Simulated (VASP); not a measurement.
Given:

```
MnAs
1.0
    1.90724    -3.14069     0.00000
    1.90724     3.14069     0.00000
    0.00000     0.00000     5.75739
Mn As
2 2
Direct
  0.00000   0.00000   0.50000
  0.00000   0.00000   0.00000
  0.33333   0.66667   0.25000
  0.69326   0.35993   0.75000
```
Starting moments (μB, in the order of the record's atoms Mn Mn As As): 3.6 3.6 0.0 0.0.

All values below come from PBE GGA + U (Dudarev), VASP's PBE PAW potentials (set 64) (plane waves; VASP). Settings: 400 eV cut-off, 9×9×5 Γ-centred mesh, first-order Methfessel-Paxton smearing of 0.10 eV, potentials Mn_pv As, U − J: Mn 3.00 eV.

The moments were started parallel, and other spin orders were not tried in this run.

Task: Give the force on each atom (eV/Å).

Result: 
| atom | Fx | Fy | Fz |
|---|---|---|---|
| Mn1 | 0.322 | 0.036 | -0.044 |
| Mn2 | 0.322 | 0.036 | 0.044 |
| As3 | 0.013 | -0.278 | 0.000 |
| As4 | -0.657 | 0.206 | 0.000 |

Task: Give the stress tensor in GPa (positive for a compressed cell).

Result: 
```
 5.64   1.07   0.00
 1.07  10.62   0.00
 0.00   0.00   8.79
```
The pressure is its mean diagonal, 8.35 GPa.

The compound is MnAs in the NiAs type structure. The cell was not relaxed at this level, atoms are displaced from their ideal sites. The run is one of a series of settings (LDAU = .TRUE., LDAUJ = 0 0, LDAUL = 2 -1, LDAUTYPE = 2, LDAUU = 3.0 0 against the base run), some of them coarse on purpose.
